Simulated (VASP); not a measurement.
These are PBEsol GGA, VASP's PBE PAW potentials (set 64) (plane waves; VASP 6.6.1) values and carry that method's errors.

VASP input:

File POSCAR:
```
IrO2
1
    4.3272580107     0.0000000000     0.0000000000
    0.0000000000     4.3272580107     0.0000000000
    0.0000000000     0.0000000000     3.1222042612
Ir O
2 4
Direct
  0.0000000000   0.0000000000   0.0000000000
  0.5000000000   0.5000000000   0.5000000000
  0.3103028080   0.3103028080   1.0000000000
  0.8103028080   0.1896971920   0.5000000000
  0.1896971920   0.8103028080   0.5000000000
  0.6896971920   0.6896971920   0.0000000000
```

INCAR:
```
! general
SYSTEM =IrO2
PREC   =Accurate
ENCUT  =620
LREAL  =.False.
LASPH  =.True.

! electronic loop
EDIFF  =1E-6
NELM   =100
ALGO   =Normal
LMAXMIX=6

! smearing
ISMEAR =1
SIGMA  =0.1

! functional
GGA    =PS

! ions
IBRION =2
NSW    =40
ISIF   =3
EDIFFG =-0.02
PSTRESS=300

! output
LWAVE  =.False.
LCHARG =.False.
```

KPOINTS:
```
Automatic mesh
0
Gamma
7 7 10
0 0 0
```

POTCAR, in this order: Ir O (PBE.64 set). Program: vasp_std.

Unless said otherwise, spin-orbit coupling is left out, though it shifts the bands of the heavy elements here.

Question: Estimate the energy per atom (σ→0, without the pV term), band gap (on the k-mesh).

Answer: 
energy per atom (σ→0): -7.517 eV/atom
band gap (on the k-mesh): none (metal, semimetal or under 0.01 eV)

### OSZICAR
```
...
DAV:   7    -0.452408662189E+02    0.39131E+00   -0.42551E+00  4561   0.247E+01    0.174E+01
DAV:   8    -0.451058343343E+02    0.13503E+00   -0.36025E-01  4844   0.707E+00    0.723E-01
DAV:   9    -0.451038229766E+02    0.20114E-02   -0.28338E-02  3565   0.122E+00    0.222E-01
DAV:  10    -0.451034785512E+02    0.34443E-03   -0.28044E-03  3857   0.664E-01    0.154E-01
DAV:  11    -0.451034565786E+02    0.21973E-04   -0.69622E-04  4600   0.242E-01    0.755E-02
DAV:  12    -0.451034377919E+02    0.18787E-04   -0.93568E-05  4124   0.865E-02    0.122E-02
DAV:  13    -0.451034384124E+02   -0.62047E-06   -0.61712E-06  3378   0.203E-02
   1 F= -.34156377E+02 E0= -.34156299E+02  d E =-.341564E+02
```

The compound is IrO2 in the rutile structure. It was relaxed first under an external pressure of 30 GPa. With PSTRESS set, F and E0 in the last line of OSZICAR include the pV term, so they are enthalpies; the energies in the DAV lines don't include it.
